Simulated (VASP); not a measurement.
Computed with PBE GGA, VASP's PBE PAW potentials (set 64) (plane waves; VASP 6.6.1).

VASP ran on this input.

File POSCAR:
```
PtAs2
12.0367140
  0.5000000000   0.0000000000   0.0000000000
  0.0000000000   0.5000000000   0.0000000000
  0.0000000000   0.0000000000   0.5000000000
As Pt
8 4
Cartesian
  0.3085000000   0.4415000000   0.0585000000
  0.0585000000   0.3085000000   0.4415000000
  0.3085000000   0.3085000000   0.3085000000
  0.1915000000   0.1915000000   0.1915000000
  0.4415000000   0.0585000000   0.3085000000
  0.4415000000   0.1915000000   0.0585000000
  0.0585000000   0.4415000000   0.1915000000
  0.1915000000   0.0585000000   0.4415000000
  0.0000000000   0.2500000000   0.2500000000
  0.2500000000   0.0000000000   0.2500000000
  0.0000000000   0.0000000000   0.0000000000
  0.2500000000   0.2500000000   0.0000000000
```

File KPOINTS:
```
Automatic mesh
0
Gamma
4 4 4
0.5 0.5 0.5
```

INCAR:
```
SYSTEM=PtAs2
PREC=Accurate; ENCUT=150; LREAL=.FALSE.
LASPH=.TRUE.
EDIFF=1E-6; NELM=100; ALGO=Normal
LMAXMIX=6
ISMEAR=0; SIGMA=0.01
GGA=PE
ISIF=2
LWAVE=.FALSE.; LCHARG=.FALSE.
```

POTCAR, in this order: As Pt (PBE.64 set). Program: vasp_std.

Output of the run:

File OSZICAR:
```
       N       E                     dE             d eps       ncg     rms          rms(c)
DAV:   1     0.161363882341E+03    0.16136E+03   -0.16443E+04   392   0.527E+02
DAV:   2    -0.639827218334E+02   -0.22535E+03   -0.21444E+03   464   0.149E+02
DAV:   3    -0.737287202731E+02   -0.97460E+01   -0.96343E+01   464   0.318E+01
DAV:   4    -0.739161001162E+02   -0.18738E+00   -0.18676E+00   456   0.434E+00
DAV:   5    -0.739227849386E+02   -0.66848E-02   -0.66825E-02   496   0.680E-01    0.559E+01
DAV:   6    -0.670648647480E+02    0.68579E+01   -0.46891E+01   456   0.316E+01    0.117E+01
DAV:   7    -0.661728223188E+02    0.89204E+00   -0.62993E+00   432   0.110E+01    0.982E+00
DAV:   8    -0.659851855297E+02    0.18764E+00   -0.71464E-01   448   0.297E+00    0.127E+00
DAV:   9    -0.659689193515E+02    0.16266E-01   -0.10242E-01   448   0.156E+00    0.587E-01
DAV:  10    -0.659684640786E+02    0.45527E-03   -0.11866E-02   440   0.425E-01    0.158E-01
DAV:  11    -0.659685634678E+02   -0.99389E-04   -0.33527E-04   496   0.589E-02    0.224E-02
DAV:  12    -0.659685631944E+02    0.27332E-06   -0.24680E-05   448   0.177E-02    0.150E-02
DAV:  13    -0.659685637985E+02   -0.60407E-06   -0.78631E-06   456   0.112E-02
   1 F= -.65968564E+02 E0= -.65968564E+02  d E =-.987589E-18
```

File OUTCAR:
```
------------------------ aborting loop because EDIFF is reached ----------------------------------------
  FORCE on cell =-STRESS in cart. coord.  units (eV):
  Direction    XX          YY          ZZ          XY          YZ          ZX
  --------------------------------------------------------------------------------------
  Total      -82.6809469    -82.6809469    -82.6809469      0.0000000      0.0000000     -0.0000000
  in kB     -607.6901351   -607.6901351   -607.6901351      0.0000000      0.0000000     -0.0000000
  external PRESSURE =    -607.6901351 kB  Pullay stress =       0.0000000 kB
  volume of cell :      217.99
      direct lattice vectors                 reciprocal lattice vectors
     6.018357000  0.000000000  0.000000000     0.166158305  0.000000000  0.000000000
     0.000000000  6.018357000  0.000000000     0.000000000  0.166158305  0.000000000
     0.000000000  0.000000000  6.018357000     0.000000000  0.000000000  0.166158305
  FREE ENERGIE OF THE ION-ELECTRON SYSTEM (eV)
  ---------------------------------------------------
  free  energy   TOTEN  =       -65.9685637985 eV

  energy  without entropy=      -65.9685637985  energy(sigma->0) =      -65.96856380
```
(Selected blocks of OUTCAR.)

**OUTCAR**
```
 val. band max:        7.2123291801   @ k =   0.3750   0.3750   0.1250

 cond. band min:       7.6085789013   @ k =   0.3750   0.3750   0.3750


 Fermi energy:         7.2717435352

 k-point     1 :       0.1250    0.1250    0.1250
  band No.  band energies     occupation
      1      -6.6571      2.00000
      2      -4.8993      2.00000
      3      -4.8853      2.00000
      4      -4.8853      2.00000
      5      -2.8172      2.00000
      6      -2.8172      2.00000
      7      -2.6772      2.00000
      8      -1.8333      2.00000
      9       1.0865      2.00000
     10       1.0865      2.00000
     11       1.2157      2.00000
     12       1.6336      2.00000
     13       1.6336      2.00000
     14       1.7063      2.00000
     15       1.9553      2.00000
     16       1.9553      2.00000
     17       2.0683      2.00000
     18       2.1744      2.00000
     19       2.1744      2.00000
     20       3.0950      2.00000
     21       3.1055      2.00000
     22       3.1055      2.00000
     23       3.3215      2.00000
     24       3.3215      2.00000
     25       3.4594      2.00000
     26       3.6759      2.00000
     27       3.6759      2.00000
     28       3.7690      2.00000
     29       3.7690      2.00000
     30       3.7852      2.00000
     31       4.1932      2.00000
     32       4.3511      2.00000
     33       4.3511      2.00000
     34       4.4283      2.00000
     35       4.7882      2.00000
     36       5.1858      2.00000
     37       5.1858      2.00000
     38       6.4910      2.00000
     39       6.4910      2.00000
     40       6.5577      2.00000
     41       7.9160      0.00000
     42       8.0447      0.00000
     43       8.0447      0.00000
     44       9.2354      0.00000
     45      10.6311      0.00000
     46      11.0835      0.00000
     47      11.0882      0.00000
     48      11.2944      0.00000

 k-point     2 :       0.3750    0.1250    0.1250
  band No.  band energies     occupation
...
```

At this cut-off the stress carries a Pulay error, which pulls relaxed volumes low.  Unless said otherwise, spin-orbit coupling is left out, though it shifts the bands of the heavy elements here.

The structure is a typed PtAs2 crystal. The cell was not relaxed at this level. The run is one of a series of settings (ENCUT = 150, KPOINTS 4×4×4 Γ-centred mesh shifted by (0.5, 0.5, 0.5) against the base run), some of them coarse on purpose.
